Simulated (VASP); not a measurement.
Level of theory: PBE GGA with D3 dispersion (Becke-Johnson damping), VASP's PBE PAW potentials (set 64) (plane waves; VASP 6.6.1).

A VASP calculation is set up with these files.

POSCAR:
```
Tm
1.0
  1.7216185713  -2.9819309044   0.0000000000
  1.7216185713   2.9819309044   0.0000000000
  0.0000000000   0.0000000000   5.3237950346
Tm
2
direct
  0.3333330000   0.6666670000   0.2500000000
  0.6666670000   0.3333330000   0.7500000000
```

File KPOINTS:
```
Automatic
0
G
  12 12 7
```

INCAR:
```
SYSTEM = Tm
PREC = Accurate
ENCUT = 520
EDIFF = 1E-7
NELM = 100
ALGO = Normal
LREAL = .FALSE.
LASPH = .TRUE.
ISMEAR = 1
SIGMA = 0.1
GGA = PE
IVDW = 12
LMAXMIX = 6
LWAVE = .FALSE.
LCHARG = .FALSE.
ISIF = 4
IBRION = 2
NSW = 30
EDIFFG = -0.01
```

POTCAR, in this order: Tm_3 (PBE.64 set). Program: vasp_std.

The run wrote:

File OSZICAR:
```
       N       E                     dE             d eps       ncg     rms          rms(c)
DAV:   1     0.679854826931E+02    0.67985E+02   -0.84587E+03  1976   0.132E+03
DAV:   2    -0.402853264957E+01   -0.72014E+02   -0.70868E+02  2051   0.409E+02
DAV:   3    -0.870213621911E+01   -0.46736E+01   -0.43637E+01  3249   0.638E+01
DAV:   4    -0.881601207199E+01   -0.11388E+00   -0.11094E+00  3147   0.852E+00
DAV:   5    -0.881691771404E+01   -0.90564E-03   -0.90360E-03  2755   0.686E-01    0.259E+01
DAV:   6    -0.882468562409E+01   -0.77679E-02   -0.27668E-02  3068   0.210E+00    0.153E+01
DAV:   7    -0.884570489068E+01   -0.21019E-01   -0.47270E-02  3036   0.266E+00    0.406E-01
DAV:   8    -0.884553806585E+01    0.16682E-03   -0.24573E-03  2571   0.455E-01    0.114E-01
DAV:   9    -0.884554132317E+01   -0.32573E-05   -0.21540E-04  3239   0.159E-01    0.260E-02
DAV:  10    -0.884553539437E+01    0.59288E-05   -0.20421E-05  2784   0.417E-02    0.312E-02
DAV:  11    -0.884553585152E+01   -0.45715E-06   -0.18489E-06  2600   0.141E-02    0.200E-03
DAV:  12    -0.884553607282E+01   -0.22129E-06   -0.14664E-07  1638   0.444E-03    0.676E-04
DAV:  13    -0.884553607104E+01    0.17751E-08   -0.30196E-08  1483   0.332E-03
   1 F= -.95832719E+01 E0= -.95822522E+01  d E =-.958327E+01
       N       E                     dE             d eps       ncg     rms          rms(c)
DAV:   1    -0.884754515510E+01   -0.20091E-02   -0.63590E-02  2116   0.200E+00    0.185E-01
DAV:   2    -0.884670753595E+01    0.83762E-03   -0.24148E-03  2976   0.654E-01    0.123E-01
DAV:   3    -0.884625856054E+01    0.44898E-03   -0.48407E-04  3025   0.215E-01    0.669E-02
DAV:   4    -0.884625983354E+01   -0.12730E-05   -0.75218E-05  2877   0.726E-02    0.273E-02
DAV:   5    -0.884625937974E+01    0.45380E-06   -0.26044E-06  3187   0.177E-02    0.125E-03
DAV:   6    -0.884625930341E+01    0.76327E-07   -0.14750E-07  1421   0.372E-03
   2 F= -.95839810E+01 E0= -.95831438E+01  d E =-.709165E-03
       N       E                     dE             d eps       ncg     rms          rms(c)
DAV:   1    -0.884744629154E+01   -0.11869E-02   -0.48073E-02  2096   0.174E+00    0.162E-01
DAV:   2    -0.884680535732E+01    0.64093E-03   -0.18294E-03  2958   0.568E-01    0.108E-01
DAV:   3    -0.884646135682E+01    0.34400E-03   -0.37451E-04  3033   0.188E-01    0.578E-02
DAV:   4    -0.884646254265E+01   -0.11858E-05   -0.57331E-05  2870   0.632E-02    0.238E-02
DAV:   5    -0.884646216760E+01    0.37505E-06   -0.19656E-06  3182   0.154E-02    0.110E-03
DAV:   6    -0.884646210547E+01    0.62129E-07   -0.10951E-07  1304   0.324E-03
   3 F= -.95841735E+01 E0= -.95835394E+01  d E =-.901640E-03
```

**OUTCAR**
```
------------------------ aborting loop because EDIFF is reached ----------------------------------------
 Edisp (eV)   -0.73771
  FORCE on cell =-STRESS in cart. coord.  units (eV):
  Direction    XX          YY          ZZ          XY          YZ          ZX
  --------------------------------------------------------------------------------------
  Total       1.18097     1.18097     1.17763    -0.00000    -0.00000     0.00000
  in kB      34.61494    34.61494    34.51693    -0.00000    -0.00000     0.00000
  external pressure =       34.58 kB  Pullay stress =        0.00 kB
  volume of cell :       54.66
      direct lattice vectors                 reciprocal lattice vectors
     1.715298343 -2.970983954 -0.000000000     0.291494481 -0.168294413  0.000000000
     1.715298343  2.970983954  0.000000000     0.291494481  0.168294413 -0.000000000
     0.000000000  0.000000000  5.363099661     0.000000000 -0.000000000  0.186459336
 POSITION                                       TOTAL-FORCE (eV/Angst)
 -----------------------------------------------------------------------------------
      1.71530      0.99033      1.34077         0.000000      0.000000      0.000000
      1.71530     -0.99033      4.02232        -0.000000     -0.000000      0.000000
 -----------------------------------------------------------------------------------
    total drift:                               -0.000000      0.000064     -0.000012
  FREE ENERGIE OF THE ION-ELECTRON SYSTEM (eV)
  ---------------------------------------------------
  free  energy   TOTEN  =        -9.5841734990 eV

  energy  without entropy=       -9.5822711261  energy(sigma->0) =       -9.58353937

 reached required accuracy - stopping structural energy minimisation
```
(Selected blocks of OUTCAR.)

File CONTCAR:
```
Tm
   1.00000000000000
     1.7152983427141204   -2.9709839539385210   -0.0000000000000000
     1.7152983427141204    2.9709839539385210    0.0000000000000000
     0.0000000000000000    0.0000000000000000    5.3630996611450064
  Tm
     2
Direct
     0.3333330000000032    0.6666669999999968    0.2500000000000000
     0.6666669999999968    0.3333330000000032    0.7500000000000000
```

### OUTCAR
```
 val. band max:        3.3666557723   @ k =   0.3333   0.1667   0.4286

 cond. band min:       3.3853303830   @ k =   0.3333   0.0833   0.0000


 Fermi energy:         3.3684333492

 k-point     1 :       0.0000    0.0000    0.0000
  band No.  band energies     occupation
      1     -22.1864      2.00000
      2     -21.5207      2.00000
      3     -21.5207      2.00000
      4     -21.3936      2.00000
      5     -21.3936      2.00000
      6     -21.3422      2.00000
      7      -2.5211      2.00000
      8       0.8897      2.00000
      9       4.6571     -0.00000
     10       5.4915      0.00000
     11       5.4915      0.00000
     12       5.9493      0.00000
     13       6.3120      0.00000

 k-point     2 :       0.0833   -0.0000    0.0000
  band No.  band energies     occupation
      1     -22.1692      2.00000
      2     -21.5559      2.00000
      3     -21.5328      2.00000
      4     -21.4311      2.00000
      5     -21.3980      2.00000
      6     -21.3505      2.00000
      7      -2.3355      2.00000
      8       1.0720      2.00000
      9       4.4518     -0.00000
     10       5.0319     -0.00000
     11       5.6682      0.00000
     12       6.0710      0.00000
     13       6.2919      0.00000

 k-point     3 :       0.1667    0.0000    0.0000
  band No.  band energies     occupation
      1     -22.1198      2.00000
      2     -21.6523      2.00000
      3     -21.5646      2.00000
      4     -21.5306      2.00000
      5     -21.4108      2.00000
      6     -21.3755      2.00000
      7      -1.8054      2.00000
      8       1.5606      2.00000
      9       3.9370     -0.00000
     10       4.3383     -0.00000
     11       5.5594      0.00000
     12       6.1421      0.00000
     13       6.1900      0.00000

 k-point     4 :       0.2500    0.0000    0.0000
  band No.  band energies     occupation
      1     -22.0450      2.00000
      2     -21.7842      2.00000
      3     -21.6598      2.00000
...
```

The 4f electrons are frozen in the core of the lanthanide potential, so 4f levels and their magnetism are missing. Tm is a metal: the band maximum and minimum printed above are only the mesh levels next to the Fermi energy, not the edges of a gap.

The solid is elemental Tm in the hcp structure. This cell is one point of a volume scan, at 0.94 of the reference volume. Symmetry was kept, so distortions that lower it aren't found.
